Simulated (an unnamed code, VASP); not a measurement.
# Cross-check of InSe (InSe monolayer) between VASP and the unnamed code

Wanted: the spread between two codes on one cell, functional and k mesh.

Main program and level: unnamed code; plane waves, with VASP 6.6.1 beside it; band structure at PBE with D3(BJ), spin-orbit coupling and single point at PBE with D3(BJ).

**1. Set-up**

The cell holds 4 atoms: 2 In and 2 Se. Its edges and angles: a = 3.876 Å, b = 3.876 Å, c = 22.000 Å, α = 90.0°, β = 90.0°, γ = 120.0°. Vacuum lies along c.

**2. The unnamed code: band structure, PBE with D3(BJ), spin-orbit coupling**

The unnamed code runs on its fully relativistic PAW (standard-fr) files.

The same path points are solved in both programs, so levels can be compared one by one.

input.yaml

```yaml
crystal:
  lattice:
    - [3.8762116301, 0.0, 0.0]
    - [-1.938105815, 3.3568977421, 0.0]
    - [0.0, 0.0, 22.0]
  atoms:
    - { symbol: In, position: [0.3333333333, 0.6666666667, 0.4368244425] }
    - { symbol: In, position: [0.3333333333, 0.6666666667, 0.5631755575] }
    - { symbol: Se, position: [0.6666666667, 0.3333333333, 0.3734420757] }
    - { symbol: Se, position: [0.6666666667, 0.3333333333, 0.6265579243] }
hamiltonian:
  xc: pbe
  pseudopotentials: { kind: paw_fr }
  dispersion: d3bj
magnetization:
  noncollinear: true
  spin_orbit: true
kpoints:
  mp_grid: { grid: [9, 9, 1] }
  band_path:
    path:
      - [0.0, 0.0, 0.0]
      - [0.03846, 0.0, 0.0]
      - [0.07692, 0.0, 0.0]
      - [0.15385, 0.0, 0.0]
      - [0.19231, 0.0, 0.0]
      - [0.26923, 0.0, 0.0]
      - [0.30769, 0.0, 0.0]
      - [0.34615, 0.0, 0.0]
      - [0.42308, 0.0, 0.0]
      - [0.46154, 0.0, 0.0]
      - [0.5, 0.0, 0.0]
      - [0.48718, 0.02564, 0.0]
      - [0.47436, 0.05128, 0.0]
      - [0.44872, 0.10256, 0.0]
      - [0.4359, 0.12821, 0.0]
      - [0.41026, 0.17949, 0.0]
      - [0.39744, 0.20513, 0.0]
      - [0.37179, 0.25641, 0.0]
      - [0.35897, 0.28205, 0.0]
      - [0.34615, 0.30769, 0.0]
      - [0.33333, 0.33333, 0.0]
      - [0.30769, 0.30769, 0.0]
      - [0.25641, 0.25641, 0.0]
      - [0.23077, 0.23077, 0.0]
      - [0.20513, 0.20513, 0.0]
      - [0.15385, 0.15385, 0.0]
      - [0.12821, 0.12821, 0.0]
      - [0.07692, 0.07692, 0.0]
      - [0.05128, 0.05128, 0.0]
      - [0.0, 0.0, 0.0]
    npoints: 1
scf:
  occupations: { method: gaussian, width: 0.03 }
  n_extra_bands: 16
efield:
  axis: 3
  dipole_correction: true
  ramp_width: 0.04
output:
  forces: true
  eigenvalues: true
  write_density: true
  write_potential: true
  elf: true
  volumetric_format: npy
```

The run is started by

```bash
$ dft run input.yaml --threads 2 --pin off --max-ram 4608MiB --backend cpu --events-out ev --progress --plain --runs-dir out
```

Numbers of over 12 decimals in the logs are rounded to 6 here.

The program printed:

```text
scf.n_extra_bands = 16 over 58 filled bands (N_el = 58.0): the run solves 74 bands
Engine: dft, aarch64-unknown-linux-gnu
Pseudopotentials: kind: paw_fr
Pseudopotential: In, paw_fr, valence charge 13, recommended cutoff 420 eV (normal), In.paw#standard-fr
Pseudopotential: Se, paw_fr, valence charge 16, recommended cutoff 420 eV (normal), Se.paw#standard-fr
Functional definition: PBE
  parameter kappa = 0.804
  parameter beta = 0.066725
  exchange = pbe_x(kappa = kappa, mu = beta*pi^2/3)
  correlation = pbe_c(beta = beta)
non-collinear run that drives no moment, with spin-orbit: no starting moment large enough to seed its density (crystal.atoms[].spin), no starting occupations that ask for one, no magnetisation constraint and no magnetic field, so the semilocal B_xc is pinned to zero
Crystal: 4 atoms, lattice volume = 286.265 Å³
Basis set: ecut = 420 eV, 5677 PW (Γ), exchange–correlation on 54×54×300 points (8 copies of the dense FFT grid, shifted against one another)
Bands: 74, of which v1, the nominal top of the filled ones, is band 58 counted from 1 (57 counted from 0)
Symmetry: 6 space group operations + 6 with time reversal
k-points: 12 of 81 (time reversal used)
Projection manifold: j_resolved (fully-relativistic pseudo-atomic orbitals)
Non-local potential: In, projectors of the file, l = 0: 2, l = 1: 4, l = 2: 4, l = 3: 4
Non-local potential: Se, projectors of the file, l = 0: 2, l = 1: 4, l = 2: 6, l = 3: 2
PAW form: soft (Blöchl's): semilocal exchange-correlation on the pseudo side does not see the compensation charge
PAW one-centre angular grid: In, 590 points (default); XC on 64 Gauss nodes
PAW one-centre angular grid: Se, 590 points (default); XC on 96 Gauss nodes
Initial density: superposition of atomic densities (neutral atoms: chi_scale 0, normalization atom)
Initial wavefunctions: pseudopotential atomic-orbital guess
Functional: x = pbe(κ = 0.804, μ = 0.219515), c = pbe(β = 0.066725)
SCF iter   1: F=—  HF=-22141.374009 eV  |F-HF|=—  |Δ(HF+E_count)|=         —  Δρ=1.92e-2  dr2=2.07e0  dr2_m=0.00e0 (ungated)  ethr=3.10e-3  |M|=0.00e0 ∫|m|=0.00e0 μB  |m|>n=0.0e0 m-floor=0.0e0 τ_xc=0.0e0  β_m=0.30  p=0.000 e·Å  D=1.10e-13 V/Å  ΔV_dip=-0.00 eV  dr2_dipole=1.52e-7  V_vac-E_F(+/−)=5.67/5.67 eV  ⟨swp⟩=9.3  Hψ=4983  notcnv=0  defer=25
efield: sawtooth ramp at fractional position 0.9800 (placed from the atoms, in the widest stretch of the axis that holds none; the zero of the levels goes with the place), width 0.0400; the density the first Hamiltonian is built on has a dipole p = 0.000 e·Å; the dipole correction subtracts the counter field D = 1.10e-13 V/Å, which shifts the + side's vacuum level by -0.00 eV against the − side's; the planar-averaged density in the ramp window peaks in size at 3.8e-6 e/Å³
preconditioner: auto → Resta (q_TF=auto, 2.091 Å⁻¹)  ε∞=1.9  [insulator: Δε(μ)=2.193 eV  Ē_g=14.356 eV  σ=0.030 eV  W_gap=1.00  n_scr=56 (ndim 8)  ℏωp=13.5 eV  f_vac=0.592  D(μ)=0.00/eV (n_scr^D=0)  ε∞_Penn≈1.9  vacuum switching on, ρ_ref=1.5e-2 e/Å³]
spin=Noncollinear: Resta preconditioning applied to the charge; magnetization (m_x, m_y, m_z) channels mix plain (no charge-response kernel on spin).
SCF iter   2: F=—  HF=-22140.967555 eV  |F-HF|=—  |Δ(HF+E_count)|=   4.06e-1  Δρ=1.16e-2  dr2=4.38e-1  dr2_m=0.00e0 (ungated)  ethr=3.10e-3  |M|=0.00e0 ∫|m|=0.00e0 μB  |m|>n=0.0e0 m-floor=0.0e0 τ_xc=0.0e0  β_m=0.39  p=0.000 e·Å  D=6.89e-5 V/Å  ΔV_dip=-0.00 eV  dr2_dipole=5.94e-7  V_vac-E_F(+/−)=5.62/5.62 eV  ⟨swp⟩=2.3  Hψ=1121  notcnv=0  defer=130
SCF iter   3: F=—  HF=-22140.898968 eV  |F-HF|=—  |Δ(HF+E_count)|=   6.86e-2  Δρ=6.33e-3  dr2=9.58e-2  dr2_m=0.00e0 (ungated)  ethr=7.56e-4  |M|=0.00e0 ∫|m|=0.00e0 μB  |m|>n=0.0e0 m-floor=0.0e0 τ_xc=0.0e0  β_m=0.49  p=-0.000 e·Å  D=-2.03e-4 V/Å  ΔV_dip=0.00 eV  dr2_dipole=3.00e-6  V_vac-E_F(+/−)=5.15/5.15 eV  ⟨swp⟩=2.0  Hψ=996  notcnv=0  defer=132
SCF iter   4: F=—  HF=-22140.896032 eV  |F-HF|=—  |Δ(HF+E_count)|=   2.94e-3  Δρ=1.82e-3  dr2=5.89e-3  dr2_m=0.00e0 (ungated)  ethr=1.65e-4  |M|=0.00e0 ∫|m|=0.00e0 μB  |m|>n=0.0e0 m-floor=0.0e0 τ_xc=0.0e0  β_m=0.61  p=0.001 e·Å  D=5.77e-4 V/Å  ΔV_dip=-0.01 eV  dr2_dipole=2.87e-5  V_vac-E_F(+/−)=4.93/4.94 eV  ⟨swp⟩=2.2  Hψ=1073  notcnv=0  defer=132
SCF iter   5: F=—  HF=-22140.897301 eV  |F-HF|=—  |Δ(HF+E_count)|=   1.27e-3  Δρ=3.40e-4  dr2=1.30e-3  dr2_m=0.00e0 (ungated)  ethr=1.01e-5  |M|=0.00e0 ∫|m|=0.00e0 μB  |m|>n=0.0e0 m-floor=0.0e0 τ_xc=0.0e0  β_m=0.57  p=-0.004 e·Å  D=-2.46e-3 V/Å  ΔV_dip=0.05 eV  dr2_dipole=5.25e-4  V_vac-E_F(+/−)=4.92/4.87 eV  ⟨swp⟩=2.2  Hψ=1236  notcnv=0  defer=132
SCF iter   6: F=—  HF=-22140.897401 eV  |F-HF|=—  |Δ(HF+E_count)|=   1.00e-4  Δρ=2.65e-4  dr2=1.44e-3  dr2_m=0.00e0 (ungated)  ethr=2.23e-6  |M|=0.00e0 ∫|m|=0.00e0 μB  |m|>n=0.0e0 m-floor=0.0e0 τ_xc=0.0e0  β_m=0.45  p=0.004 e·Å  D=2.74e-3 V/Å  ΔV_dip=-0.06 eV  dr2_dipole=6.42e-4  V_vac-E_F(+/−)=4.87/4.93 eV  ⟨swp⟩=2.0  Hψ=928  notcnv=0  defer=132
SCF iter   7: F=—  HF=-22140.897266 eV  |F-HF|=—  |Δ(HF+E_count)|=   1.35e-4  Δρ=1.22e-4  dr2=1.73e-4  dr2_m=0.00e0 (ungated)  ethr=2.23e-6  |M|=0.00e0 ∫|m|=0.00e0 μB  |m|>n=0.0e0 m-floor=0.0e0 τ_xc=0.0e0  β_m=0.64  p=0.001 e·Å  D=9.01e-4 V/Å  ΔV_dip=-0.02 eV  dr2_dipole=6.97e-5  V_vac-E_F(+/−)=4.89/4.91 eV  ⟨swp⟩=1.8  Hψ=789  notcnv=0  defer=132
SCF iter   8: F=—  HF=-22140.897276 eV  |F-HF|=—  |Δ(HF+E_count)|=   9.58e-6  Δρ=3.55e-5  dr2=9.20e-6  dr2_m=0.00e0 (ungated)  ethr=2.98e-7  |M|=0.00e0 ∫|m|=0.00e0 μB  |m|>n=0.0e0 m-floor=0.0e0 τ_xc=0.0e0  β_m=0.69  p=0.000 e·Å  D=1.81e-4 V/Å  ΔV_dip=-0.00 eV  dr2_dipole=3.10e-6  V_vac-E_F(+/−)=4.90/4.90 eV  ⟨swp⟩=2.0  Hψ=847  notcnv=0  defer=132
SCF iter   9: F=—  HF=-22140.897291 eV  |F-HF|=—  |Δ(HF+E_count)|=   1.55e-5  Δρ=4.83e-6  dr2=1.21e-7  dr2_m=0.00e0 (ungated)  ethr=1.59e-8  |M|=0.00e0 ∫|m|=0.00e0 μB  |m|>n=0.0e0 m-floor=0.0e0 τ_xc=0.0e0  β_m=0.78  p=0.000 e·Å  D=2.10e-5 V/Å  ΔV_dip=-0.00 eV  dr2_dipole=2.81e-8  V_vac-E_F(+/−)=4.90/4.90 eV  ⟨swp⟩=2.0  Hψ=1310  notcnv=0  defer=132
SCF iter  10: F=-22140.897292 eV  HF=-22140.897292 eV  |F-HF|=2.95e-9  |Δ(HF+E_count)|=   1.09e-7  Δρ=1.24e-6  dr2=1.02e-8  dr2_m=0.00e0 (ungated)  ethr=1.72e-10  |M|=0.00e0 ∫|m|=0.00e0 μB  |m|>n=0.0e0 m-floor=0.0e0 τ_xc=0.0e0  p=-0.000 e·Å  D=-1.34e-6 V/Å  ΔV_dip=0.00 eV  dr2_dipole=3.14e-11  V_vac-E_F(+/−)=4.90/4.90 eV  ⟨swp⟩=19.8  Hψ=7473  notcnv=0
SCF 1 converged in 10 iterations: F = -22140.897292 eV  dr2 = 1.02e-8
  greatest PAW one-centre occupation: 0.999 electrons in one spin orbital (limit 2), on the Se atom at site 3 (counted from 0), in its partial waves of l = 2
NSCF: frozen V_eff on 30 k-points
efield: sawtooth ramp at fractional position 0.9800 (kept from the solve that this one continues, or follows in the run), width 0.0400; the density the first Hamiltonian is built on has a dipole p = -0.000 e·Å; the dipole correction subtracts the counter field D = -1.34e-6 V/Å, which shifts the + side's vacuum level by +0.00 eV against the − side's; the planar-averaged density in the ramp window peaks in size at 3.4e-6 e/Å³
SCF converged after 10 iterations
Magnetization: |M| = 0.0000 μB,  M = (+0.0000, +0.0000, +0.0000) μB
Absolute magnetization: 0.0000 μB (∫|m|)
  site 0: m = (+0.0000, +0.0000, +0.0000) μB, |m| = 0.0000 μB  (R = 1.09 Å)
  site 1: m = (+0.0000, +0.0000, +0.0000) μB, |m| = 0.0000 μB  (R = 1.09 Å)
  site 2: m = (+0.0000, +0.0000, +0.0000) μB, |m| = 0.0000 μB  (R = 1.09 Å)
  site 3: m = (+0.0000, +0.0000, +0.0000) μB, |m| = 0.0000 μB  (R = 1.09 Å)
Free energy (F): -22140.897292 eV
Harris-Foulkes:  -22140.897292 eV  (|F-HF|=2.95e-9)
Internal energy: -22140.897292 eV  (E = F + TS)
E sigma→0 (E₀):  -22140.897292 eV
Fermi energy:    0.159247 eV
Dipole field:    D = -0.000008 V/Å  (p = -0.000012 e·Å, saw-weighted, corrected)
Work function:   Φ+ = 4.9005 eV   Φ− = 4.9003 eV
Levels:          The Fermi level and band energies are counted from a zero that moves with the ramp; work functions are not
--- Per-component energies (eV) ---
  E_band       = -1338.159919
  E_kinetic    = 724.012747
  E_local      = -42489.556073  (includes V_loc(G=0)·N_el)
  E_nonlocal   = -456.468210
  E_hartree    = 20724.451661
  E_xc         = -639.251341
  E_vxc        = -395.081923  (∫ρ·V_xc dr)
  E_paw        = -12137.908879  (= ΣΔE_a)
  E_vpaw       = -169.974232  (= ΣTr[D̂ρ^β])
  E_aug_tail   = -0.001152  (compensation charges beyond the density's cutoff)
  E_efield     = 0.000000  (sawtooth field / dipole correction)
  E_vefield    = 0.000000  (∫n·V_field dr)
  E_ewald      = 12134.773746
  E_disp       = -0.949790  (pairwise vdW)
  E_smearing   = -0.000000  (= −TS)
  E_closure    = -0.000000  (closes the sum)
  Σ components = -22140.897292   (vs F -22140.897292, Δ=0.00e0)
--- Forces (eV/Å), atoms counted from 1 ---
  atom   1  In    -0.00000000    -0.00000000    -0.14147195
  atom   2  In    -0.00000000     0.00000000     0.14146705
  atom   3  Se     0.00000000     0.00000000     0.13019395
  atom   4  Se     0.00000000    -0.00000000    -0.13018552
  max |Σ_I F_I| component: 3.53e-6 eV/Å
--- Band table (eV; the first three rows and the last of 12) ---
  k-point 0: bands = [... 54 lower, -0.8418, -0.8418, -0.7790, -0.7790, 1.0975, 1.0975, 2.4850, 2.4850, ... 12 higher]
  k-point 1: bands = [... 54 lower, -1.1231, -1.1231, -0.9990, -0.9990, 1.6146, 1.6146, 3.1184, 3.1184, ... 12 higher]
  k-point 2: bands = [... 54 lower, -1.4561, -1.4561, -1.1292, -1.1292, 2.0767, 2.0767, 2.4160, 2.4160, ... 12 higher]
  k-point 11: bands = [... 54 lower, -2.3072, -2.2469, -2.1443, -2.0510, 1.3593, 1.3901, 2.1169, 2.2439, ... 12 higher]
```

Wall time 3.2 min (2 threads of Arm Neoverse N1, shared host); peak memory 1.4 GiB; 6.4 min of CPU time.

In the SCF lines HF is the Harris–Foulkes energy and dr2 the Hartree energy of the density residual, in eV; the loop may stop once dr2 is under the threshold and the program's other checks hold. Hψ counts applications of the Hamiltonian.

(Part 1 of 2 ends here.)

[Lines on the potential files, build, host, timing and source positions are cut from VASP's logs without a mark.]

[Logs are printed without paths, hosts, clocks, repeated set-up lines and the standing remarks that a program may print on its own settings, such as how far it seeks lower states.]

[Hosts, paths, dates, database ids (printed as entryN), source tags and the programs' standing remarks are cut or masked in the printed files.]
